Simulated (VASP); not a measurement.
Computed with PBEsol GGA, VASP's PBE PAW potentials (set 64) (plane waves; VASP).

A VASP calculation is set up with these files.

**KPOINTS**
```
Automatic
0
Gamma
 12 12 12
```

**POSCAR**
```
Ni3Si
1.0
  3.4613064493   0.0000000000   0.0000000000
  0.0000000000   3.4613064493   0.0000000000
  0.0000000000   0.0000000000   3.4613064493
Si Ni
1 3
Cart
  0.0000000000   0.0000000000   0.0000000000
  0.0000000000   1.7306532246   1.7306532246
  1.7306532246   0.0000000000   1.7306532246
  1.7306532246   1.7306532246   0.0000000000
```

### INCAR
```
SYSTEM = Ni3Si
PREC = Normal; ENCUT = 400; LREAL = .False.
LASPH = .True.
EDIFF = 1E-5; NELM = 100; NELMIN = 4
ALGO = Fast; LMAXMIX = 4
ISMEAR = 1; SIGMA = 0.1
GGA = PS
IBRION = 2; NSW = 20; ISIF = 2
EDIFFG = -0.03
LWAVE = .False.; LCHARG = .False.
```

POTCAR, in this order: Si Ni (PBE.64 set). Program: vasp_std.

Output of the run:

### OSZICAR
```
       N       E                     dE             d eps       ncg     rms          rms(c)
DAV:   1     0.178891587837E+03    0.17889E+03   -0.13270E+04  3552   0.180E+03
DAV:   2    -0.207799735233E+02   -0.19967E+03   -0.19220E+03  3528   0.346E+02
DAV:   3    -0.303505944967E+02   -0.95706E+01   -0.92564E+01  3844   0.102E+02
DAV:   4    -0.305714638222E+02   -0.22087E+00   -0.21948E+00  4168   0.136E+01
DAV:   5    -0.305794039344E+02   -0.79401E-02   -0.79363E-02  4161   0.246E+00    0.215E+01
RMM:   6    -0.295786577093E+02    0.10007E+01   -0.58771E+01  3528   0.101E+02    0.176E+01
RMM:   7    -0.263831270587E+02    0.31955E+01   -0.16338E+01  3528   0.588E+01    0.404E+00
RMM:   8    -0.262995638871E+02    0.83563E-01   -0.29342E-01  3585   0.377E+00    0.115E+00
RMM:   9    -0.262951500106E+02    0.44139E-02   -0.91259E-02  3667   0.197E+00    0.355E-01
RMM:  10    -0.262962694716E+02   -0.11195E-02   -0.16976E-02  4093   0.965E-01    0.270E-01
RMM:  11    -0.262964657369E+02   -0.19627E-03   -0.31026E-03  3898   0.480E-01    0.147E-01
RMM:  12    -0.262964786164E+02   -0.12880E-04   -0.71991E-04  3857   0.158E-01    0.195E-02
RMM:  13    -0.262964820459E+02   -0.34295E-05   -0.87929E-05  2801   0.773E-02
   1 F= -.26296482E+02 E0= -.26296308E+02  d E =-.262965E+02
```

OUTCAR:
```
------------------------ aborting loop because EDIFF is reached ----------------------------------------
  FORCE on cell =-STRESS in cart. coord.  units (eV):
  Direction    XX          YY          ZZ          XY          YZ          ZX
  --------------------------------------------------------------------------------------
  Total       -0.1633881     -0.1633881     -0.1633881      0.0000000      0.0000000     -0.0000000
  in kB       -6.3126358     -6.3126358     -6.3126358      0.0000000      0.0000000     -0.0000000
  external PRESSURE =      -6.3126358 kB  Pullay stress =       0.0000000 kB
  volume of cell :       41.47
      direct lattice vectors                 reciprocal lattice vectors
     3.461306449  0.000000000  0.000000000     0.288908253  0.000000000  0.000000000
     0.000000000  3.461306449  0.000000000     0.000000000  0.288908253  0.000000000
     0.000000000  0.000000000  3.461306449     0.000000000  0.000000000  0.288908253
 POSITION                                       TOTAL-FORCE (eV/Angst)
 -----------------------------------------------------------------------------------
      0.00000      0.00000      0.00000         0.000000      0.000000      0.000000
      0.00000      1.73065      1.73065         0.000000      0.000000      0.000000
      1.73065      0.00000      1.73065         0.000000      0.000000      0.000000
      1.73065      1.73065      0.00000         0.000000      0.000000      0.000000
 -----------------------------------------------------------------------------------
    total drift:                                0.000000      0.000000      0.000000
  FREE ENERGIE OF THE ION-ELECTRON SYSTEM (eV)
  ---------------------------------------------------
  free  energy   TOTEN  =       -26.2964820459 eV

  energy  without entropy=      -26.2959605372  energy(sigma->0) =      -26.29630821

 reached required accuracy - stopping structural energy minimisation
```
(Selected blocks of OUTCAR.)

The compound is Ni3Si in the L1_2 structure. It was relaxed first. The run is not spin-polarised, so no magnetic state was tried.
